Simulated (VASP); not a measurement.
A convergence study with VASP on TaC (rock salt): a few settings are varied, all else stays as given below, so the limit is that of these other settings. The cell's lengths are 1 % over those of the tabulated start and one atom is moved, so it is off equilibrium.

```xyz
2
Lattice="0.0000 2.2523 2.2523 2.2523 0.0000 2.2523 2.2523 2.2523 0.0000" Properties=species:S:1:pos:R:3 pbc="T T T"
Ta     0.0000     0.0000     0.0000
C      2.3129     2.2523     2.2523
```

These are PBEsol GGA, VASP's PBE PAW potentials (set 64) (plane waves; VASP) values and carry that method's errors. The last row used: ADDGRID = .TRUE., 600 eV cut-off, 16×16×16 Γ-centred mesh, first-order Methfessel-Paxton smearing of 0.10 eV, potentials Ta_pv C.

Unless said otherwise, spin-orbit coupling is left out, though it shifts the bands of the heavy elements here.

| setting | E (eV/atom) | pressure (GPa) | plane waves |
|---|---|---|---|
| ADDGRID = unset, ENCUT = 300, PREC = Low | -11.7388 | -20.06 | 290 |
| ADDGRID = unset, ENCUT = 300, PREC = Normal | -11.7387 | ___ | 290 |
| ADDGRID = .TRUE., ENCUT = 300, PREC = Normal | -11.7387 | -20.05 | 290 |
| ADDGRID = .TRUE., ENCUT = 300, PREC = Accurate | ___ | ___ | 290 |
| ADDGRID = unset, ENCUT = 400, PREC = Low | -11.7368 | -13.52 | 431 |
| ADDGRID = unset, ENCUT = 400, PREC = Normal | -11.7367 | -13.51 | 431 |
| ADDGRID = .TRUE., ENCUT = 400, PREC = Normal | -11.7367 | -13.51 | 431 |
| ADDGRID = .TRUE., ENCUT = 400, PREC = Accurate | -11.7364 | -13.53 | 431 |
| ADDGRID = unset, ENCUT = 500, PREC = Low | -11.7341 | -12.52 | 604 |
| ADDGRID = unset, ENCUT = 500, PREC = Normal | -11.7340 | -12.51 | 604 |
| ADDGRID = .TRUE., ENCUT = 500, PREC = Normal | -11.7340 | -12.51 | 604 |
| ADDGRID = .TRUE., ENCUT = 500, PREC = Accurate | -11.7340 | -12.51 | 604 |
| ADDGRID = unset, ENCUT = 600, PREC = Low | -11.7346 | -12.59 | 778 |
| ADDGRID = unset, ENCUT = 600, PREC = Normal | -11.7345 | -12.58 | 778 |
| ADDGRID = .TRUE., ENCUT = 600, PREC = Normal | -11.7345 | -12.58 | 778 |
| ADDGRID = .TRUE., ENCUT = 600, PREC = Accurate | -11.7345 | -12.58 | 778 |

Question: What belongs in the gaps?

Answer: 
- ADDGRID = unset, ENCUT = 300, PREC = Normal, pressure (GPa): -20.04
- ADDGRID = .TRUE., ENCUT = 300, PREC = Accurate, E (eV/atom): -11.7384
- ADDGRID = .TRUE., ENCUT = 300, PREC = Accurate, pressure (GPa): -20.01

Left out are rungs that failed or repeat a setting and relaxations that didn't move; long series are thinned to 24 rows.

The compound is TaC in the rock salt structure. The cell was not relaxed at this level, it is distorted from the ideal structure. The electron count is odd and the run is not spin-polarised, which forces a metal.
